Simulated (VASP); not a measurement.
Data:

```yaml
crystal:
  lattice:
    - [0.00000, 2.16572, 2.16572]
    - [2.16572, 0.00000, 2.16572]
    - [2.16572, 2.16572, 0.00000]
  atoms:
    - { symbol: Ti, position: [0.01453, 0.00129, 0.97900] }
    - { symbol: C, position: [0.48547, 0.49871, 0.52100] }
```

These are PBE GGA, VASP's PBE PAW potentials (set 64) (plane waves; VASP) values and carry that method's errors. Settings: 400 eV cut-off, 11×11×11 Γ-centred mesh, Fermi-Dirac smearing of 0.050 eV, potentials Ti_sv C.

At this cut-off the stress carries a Pulay error, which pulls relaxed volumes low.

Give the force on each atom (eV/Å).

```json
[
 {"atom": "Ti1", "Fx": "0.748", "Fy": "0.244", "Fz": "-0.603"},
 {"atom": "C2", "Fx": "-0.748", "Fy": "-0.244", "Fz": "0.603"}
]
```

Give the stress tensor in GPa (positive for a compressed cell).

```
 1.12  -0.44   1.05
-0.44  -0.80   0.37
 1.05   0.37   0.42
```
The pressure is its mean diagonal, 0.24 GPa.

The structure comes from a computed database's TiC entry; how it stands against other phases isn't given here. The cell was not relaxed at this level, atoms are displaced from their ideal sites.
